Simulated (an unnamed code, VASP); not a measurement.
**AlAs in two plane-wave programs**

Aim: how closely do two programs agree when they are given the same cell, functional and k mesh? The cell is generated by rule, not measured, and may not be a known phase. Of the first pair: The structure shown is the start of the unnamed-code relaxation below; VASP solves that cell, so the two are compared at the walk's first step.

Calculated with the unnamed code; plane waves, with VASP 6.6.1 beside it; PBE.

**1. Starting point**

Symmetry: R3m, No. 160, trigonal system. The conventional cell has a = 4.066 Å, b = 4.066 Å, c = 9.900 Å, α = 90.00°, β = 90.00°, γ = 120.00°. Nearest to Al lie 4 As at 2.48 to 2.49 Å. Nearest to As lie 4 Al at 2.48 to 2.49 Å. Farther neighbours are not listed.

Coordinates:

```cif
data_structure
_symmetry_space_group_name_H-M 'P 1'
_symmetry_Int_Tables_number 1
_cell_length_a 4.0660
_cell_length_b 4.0660
_cell_length_c 9.9002
_cell_angle_alpha 90.000
_cell_angle_beta 90.000
_cell_angle_gamma 120.000
_cell_volume 141.75
loop_
_atom_site_label
_atom_site_type_symbol
_atom_site_fract_x
_atom_site_fract_y
_atom_site_fract_z
_atom_site_occupancy
Al1 Al 0.00000 0.00000 0.00000 1
Al2 Al 0.33333 0.66667 0.33333 1
Al3 Al 0.66667 0.33333 0.66667 1
As4 As 0.00000 0.00000 0.25000 1
As5 As 0.33333 0.66667 0.58333 1
As6 As 0.66667 0.33333 0.91667 1
```

**2. The unnamed code: relaxation, PBE**

The unnamed code runs on its default PAW (the set named soft_2) files.

The two programs are compared at the cell with which this relaxation starts, whose forces are those of its first step.

input.yaml

```yaml
crystal:
  lattice:
    - [4.066, 0.0, 0.0]
    - [-2.033, 3.5212592918, 0.0]
    - [0.0, 0.0, 9.9001692106]
  atoms:
    - { symbol: Al, position: [0.0, 0.0, 0.0] }
    - { symbol: As, position: [0.0, 0.0, 0.25] }
    - { symbol: Al, position: [0.3333333333, 0.6666666667, 0.3333333333] }
    - { symbol: As, position: [0.3333333333, 0.6666666667, 0.5833333333] }
    - { symbol: Al, position: [0.6666666667, 0.3333333333, 0.6666666667] }
    - { symbol: As, position: [0.6666666667, 0.3333333333, 0.9166666667] }
kpoints:
  mp_grid: { grid: [6, 6, 4] }
scf:
  occupations: { method: fixed }
  max_iter: 120
hamiltonian:
  xc: pbe
output: {}
relax:
  f_tol: 0.01
  max_steps: 40
  cell: { fix: [a, b, angles] }
```

The run is started by

```console
$ dft run input.yaml --threads 4 --pin off --max-ram 16384MiB --backend cpu --events-out ev --progress --plain --runs-dir out
```

Numbers of over 12 decimals in the logs are rounded to 6 here.

Output:

```text
Engine: dft, aarch64-unknown-linux-gnu
Pseudopotentials: kind: paw
Pseudopotential: Al, paw, valence charge 3, recommended cutoff 420 eV (normal), Al.paw
Pseudopotential: As, paw, valence charge 15, recommended cutoff 420 eV (normal), As.paw
Functional definition: PBE
  parameter kappa = 0.804
  parameter beta = 0.066725
  exchange = pbe_x(kappa = kappa, mu = beta*pi^2/3)
  correlation = pbe_c(beta = beta)
Crystal: 6 atoms, lattice volume = 141.745 Å³
Basis set: ecut = 420 eV, 2793 PW (Γ), exchange–correlation on 60×60×144 points (8 copies of the dense FFT grid, shifted against one another)
Bands: 33, of which v1, the nominal top of the filled ones, is band 27 counted from 1 (26 counted from 0)
Symmetry: 18 space group operations
Space group: R3m (ITA 160), of the structure as read, at distance tolerance 5.2e-5 Å
k-points: 24 of 144 (time reversal used)
Non-local potential: Al, projectors of the file, l = 0: 2, l = 1: 2, l = 2: 1
Non-local potential: As, projectors of the file, l = 0: 2, l = 1: 2, l = 2: 3, l = 3: 1
PAW form: soft (Blöchl's): semilocal exchange-correlation on the pseudo side does not see the compensation charge
PAW one-centre angular grid: Al, 110 points (default); XC on 64 Gauss nodes
PAW one-centre angular grid: As, 590 points (default); XC on 64 Gauss nodes
Initial density: superposition of atomic densities (neutral atoms: chi_scale 0, normalization atom), corrected by the library's trained network
Initial wavefunctions: pseudopotential atomic-orbital guess
Functional: x = pbe(κ = 0.804, μ = 0.219515), c = pbe(β = 0.066725)
SCF iter   1: F=—  HF=-16183.830919 eV  |F-HF|=—  |Δ(HF+E_count)|=         —  Δρ=1.71e-3  dr2=7.89e-3  ethr=1.77e-3  ⟨swp⟩=4.8  Hψ=2874  notcnv=0  defer=72
preconditioner: auto → Resta (q_TF=auto, 2.323 Å⁻¹)  ε∞=4.4  [insulator: Δε(μ)=1.471 eV  Ē_g=8.236 eV  n_scr=36 (ndim 8)  ℏωp=15.3 eV  f_vac=0.010  ε∞_Penn≈4.4]
SCF iter   2: F=—  HF=-16183.828693 eV  |F-HF|=—  |Δ(HF+E_count)|=   2.23e-3  Δρ=8.95e-4  dr2=2.23e-3  ethr=1.46e-5  ⟨swp⟩=2.2  Hψ=1083  notcnv=0  defer=91
SCF iter   3: F=—  HF=-16183.828415 eV  |F-HF|=—  |Δ(HF+E_count)|=   2.78e-4  Δρ=2.06e-4  dr2=8.69e-5  ethr=4.13e-6  ⟨swp⟩=2.0  Hψ=1094  notcnv=0  defer=65
automatic band count: iteration 3 solves 32 bands in place of 33: the levels show a gap, and the empty bands left out lie too high to hold charge; the band table lists the bands solved (type scf.n_extra_bands for more)
SCF iter   4: F=—  HF=-16183.828562 eV  |F-HF|=—  |Δ(HF+E_count)|=   1.47e-4  Δρ=9.99e-5  dr2=3.06e-5  ethr=1.61e-7  ⟨swp⟩=2.0  Hψ=1403  notcnv=0  defer=33
SCF iter   5: F=—  HF=-16183.828556 eV  |F-HF|=—  |Δ(HF+E_count)|=   6.50e-6  Δρ=3.71e-5  dr2=2.86e-6  ethr=5.67e-8  ⟨swp⟩=2.0  Hψ=1403  notcnv=0  defer=30
SCF iter   6: F=—  HF=-16183.828560 eV  |F-HF|=—  |Δ(HF+E_count)|=   4.45e-6  Δρ=9.34e-6  dr2=1.15e-7  ethr=5.30e-9  ⟨swp⟩=2.0  Hψ=1403  notcnv=0  defer=41
SCF iter   7: F=-16183.828561 eV  HF=-16183.828561 eV  |F-HF|=7.23e-9  |Δ(HF+E_count)|=   1.74e-7  Δρ=1.30e-6  dr2=2.49e-9  ethr=1.85e-10  ⟨swp⟩=4.0  Hψ=2460  notcnv=0
SCF 1 converged in 7 iterations: F = -16183.828561 eV  dr2 = 2.49e-9
  greatest PAW one-centre occupation: 0.999 electrons in one spin orbital (limit 2), on the As atom at site 5 (counted from 0), in its partial waves of l = 2
relax step   1: F+E_penalty+E_count = -16183.82856058 eV  Δ(F+E_penalty+E_count) = +0.000e0 eV  max|allowed force component| = 5.073e-2 eV/Å  Δτ_max = 0.0000 Å  P = -0.348 GPa  Ω = 141.745 Å³  fix = [a, b, alpha, beta, gamma]  reactions: a -0.594, b -0.594 GPa  (7 SCF iters, dr2 threshold 1.00e-7 eV, accepted)
[...]
relax step   2: F+E_penalty+E_count = -16183.82899801 eV  Δ(F+E_penalty+E_count) = -4.374e-4 eV  max|allowed force component| = 5.657e-3 eV/Å  Δτ_max = 0.0029 Å  P = -0.306 GPa  Ω = 141.649 Å³  energy of the carried Pulay correction = +1.666e-5 eV  fix = [a, b, alpha, beta, gamma]  reactions: a -0.504, b -0.504 GPa  (4 SCF iters, dr2 threshold 1.61e-7 eV, accepted)
[...]
relax step   3: F+E_penalty+E_count = -16183.82900480 eV  Δ(F+E_penalty+E_count) = -6.790e-6 eV  max|allowed force component| = 3.054e-4 eV/Å  Δτ_max = 0.0001 Å  P = -0.346 GPa  Ω = 141.733 Å³  energy of the carried Pulay correction = +2.168e-6 eV  fix = [a, b, alpha, beta, gamma]  reactions: a -0.514, b -0.514 GPa  (4 SCF iters, dr2 threshold 1.94e-8 eV, accepted)
[...]
relax step   4: F+E_penalty+E_count = -16183.82900480 eV  Δ(F+E_penalty+E_count) = -1.946e-9 eV  max|allowed force component| = 3.091e-4 eV/Å  Δτ_max = 0.0000 Å  P = -0.346 GPa  Ω = 141.733 Å³  fix = [a, b, alpha, beta, gamma]  reactions: a -0.514, b -0.514 GPa  stress off target by 1.06e-2 GPa on what of the cell is left free  SCF on the basis re-selected at this cell (its energy is not comparable with the rows above)  (5 SCF iters)
basis re-selected at this cell: Δ(F+E_penalty+E_count) = -1.946e-9 eV, ΔP = +0.000 GPa vs the last step (what re-selecting the basis moved, of the pressure what is left beyond the Pulay correction that the steps carried, after the strain that the cell walked since its last selection, with what the two solves' SCF thresholds leave and, on support functions, any second-order correction that the steps lacked; it is no m [...]
SCF converged after 5 iterations
Free energy (F): -16183.829005 eV
Harris-Foulkes:  -16183.829005 eV  (|F-HF|=9.09e-12)
Internal energy: -16183.829005 eV  (E = F + TS)
E sigma→0 (E₀):  -16183.829005 eV
Fermi energy:    5.961098 eV
--- Per-component energies (eV) ---
  E_band       = -820.261825
  E_kinetic    = 376.957081
  E_local      = -6435.501964  (includes V_loc(G=0)·N_el)
  E_nonlocal   = -1980.180715
  E_hartree    = 3429.549850
  E_xc         = -355.717415
  E_vxc        = -323.244890  (∫ρ·V_xc dr)
  E_paw        = -6909.135744  (= ΣΔE_a)
  E_vpaw       = 682.608650  (= ΣTr[D̂ρ^β])
  E_aug_tail   = 0.000019  (compensation charges beyond the density's cutoff)
  E_ewald      = -4309.800118
  E_smearing   = -0.000000  (= −TS)
  E_closure    = 0.000000  (closes the sum)
  Σ components = -16183.829005   (vs F -16183.829005, Δ=0.00e0)
--- Forces (eV/Å), atoms counted from 1 ---
  atom   1  Al     0.00000000     0.00000000     0.00030964
  atom   2  As     0.00000000    -0.00000000    -0.00030848
  atom   3  Al     0.00000000     0.00000000     0.00030964
  atom   4  As     0.00000000    -0.00000000    -0.00030848
  atom   5  Al     0.00000000     0.00000000     0.00030964
  atom   6  As     0.00000000    -0.00000000    -0.00030848
  max |Σ_I F_I| component: 3.50e-6 eV/Å
--- Stress (GPa, compression-positive) ---
       -0.513732      -0.000000       0.000000
       -0.000000      -0.513732       0.000000
        0.000000       0.000000      -0.010578
  P = ⅓ Tr σ = -0.3460 GPa (-3.460 kbar)
--- Relaxed structure (3 steps of the walk, 3 accepted, 1 SCFs on fresh bases) ---
  F+E_penalty+E_count = -16183.82900480 eV   max|allowed force component| = 3.091e-4 eV/Å   (the final SCF, on the basis selected at the relaxed cell)
  cell:  # Å, volume = 141.7325 Å³
    - [4.066000, 0, 0]
    - [-2.033000, 3.521259, 0]
    - [0, 0, 9.899293]
  atoms:
    - { symbol: Al, position: [0, 0, -0.000299595] }
    - { symbol: As, position: [0, 0, 0.250300] }
    - { symbol: Al, position: [0.333333, 0.666667, 0.333034] }
    - { symbol: As, position: [0.333333, 0.666667, 0.583633] }
    - { symbol: Al, position: [0.666667, 0.333333, 0.666367] }
    - { symbol: As, position: [0.666667, 0.333333, 0.916966] }
```

Run time: 5.8 s. Hardware: 4 threads of Arm Neoverse V2, shared host; peak memory 0.45 GiB.

**3. VASP: single point, PBE, start cell, pair 1**

The same cell, functional and mesh now go to VASP, with its own data sets.

Lines of VASP's logs that name or quote its potential files are left out.

INCAR

```
SYSTEM = AlAs
PREC = Accurate
ENCUT = 400
EDIFF = 1E-06
NELM = 120
ISMEAR = 0
SIGMA = 0.01
LREAL = .FALSE.
ALGO = Normal
GGA = PE
NBANDS = 18
LORBIT = 11
LWAVE = .FALSE.
LCHARG = .FALSE.
ISIF = 2
LASPH = .TRUE.
GGA_COMPAT = .FALSE.
EFERMI = MIDGAP
KPAR = 2
```

POSCAR

```
AlAs
1.0
    4.0660000000      0.0000000000      0.0000000000
   -2.0330000000      3.5212590000      0.0000000000
    0.0000000000      0.0000000000      9.9001690000
Al As
3 3
Direct
    0.0000000000      0.0000000000      0.0000000000
    0.3333333333      0.6666666667      0.3333332997
    0.6666666667      0.3333333333      0.6666667003
    0.0000000000      0.0000000000      0.2499999747
    0.3333333333      0.6666666667      0.5833333754
    0.6666666667      0.3333333333      0.9166666751
```

KPOINTS

```
Automatic mesh
0
Gamma
6 6 4
0 0 0
```

PAW data sets: Al and As (PBE family, release 64).

The run is started by

```console
$ mpirun -np 2 vasp_std
```

Output:

```text
[banner, memory and clock lines left out]
running    2 mpi-ranks, on    1 nodes
 distrk:  each k-point on    1 cores,    2 groups
 distr:  one band on    1 cores,    1 groups

 POSCAR found type information on POSCAR AlAs
 POSCAR found :  2 types and       6 ions
 LDA part: xc-table for (Slater+PW92), standard interpolation
 POSCAR, INCAR and KPOINTS ok, starting setup
 FFT: planning ... GRIDC
 FFT: planning ... GRID_SOFT
 FFT: planning ... GRID
 WAVECAR not read
 entering main loop
       N       E                     dE             d eps       ncg     rms          rms(c)
DAV:   1     0.612022173377E+02    0.61202E+02   -0.75346E+03   864   0.845E+02
DAV:   2    -0.237068153166E+02   -0.84909E+02   -0.82011E+02  1126   0.140E+02
DAV:   3    -0.287331049730E+02   -0.50263E+01   -0.50138E+01  1138   0.365E+01
DAV:   4    -0.287916825740E+02   -0.58578E-01   -0.58553E-01  1118   0.461E+00
DAV:   5    -0.287927514886E+02   -0.10689E-02   -0.10689E-02  1328   0.598E-01    0.539E+00
DAV:   6    -0.282362137468E+02    0.55654E+00   -0.96208E-01   966   0.384E+00    0.312E+00
DAV:   7    -0.281465992349E+02    0.89615E-01   -0.47389E-01  1080   0.278E+00    0.104E+00
DAV:   8    -0.281472991560E+02   -0.69992E-03   -0.27386E-02   930   0.816E-01    0.189E-01
DAV:   9    -0.281479938395E+02   -0.69468E-03   -0.11762E-03  1132   0.201E-01    0.893E-02
DAV:  10    -0.281483413908E+02   -0.34755E-03   -0.50045E-04   960   0.128E-01    0.249E-02
DAV:  11    -0.281483398580E+02    0.15328E-05   -0.33206E-05  1170   0.248E-02    0.110E-02
DAV:  12    -0.281483417278E+02   -0.18698E-05   -0.52289E-06  1010   0.130E-02    0.283E-03
DAV:  13    -0.281483421219E+02   -0.39407E-06   -0.13576E-06   824   0.564E-03
   1 F= -.28148342E+02 E0= -.28148342E+02  d E =0.000000E+00
```

Hardware: 2 MPI ranks of Intel Xeon Platinum 8488C (Sapphire Rapids), shared host.

(Part 1 of 2 ends here.)

[Lines on the potential files, build, host, timing and source positions are cut from VASP's logs without a mark.]

[Logs are printed without paths, hosts, clocks, repeated set-up lines and the standing remarks that a program may print on its own settings, such as how far it seeks lower states.]

[Hosts, paths, dates, database ids (printed as entryN), source tags and the programs' standing remarks are cut or masked in the printed files.]

[VASP runs that did not converge can be left out without a line of their own.]
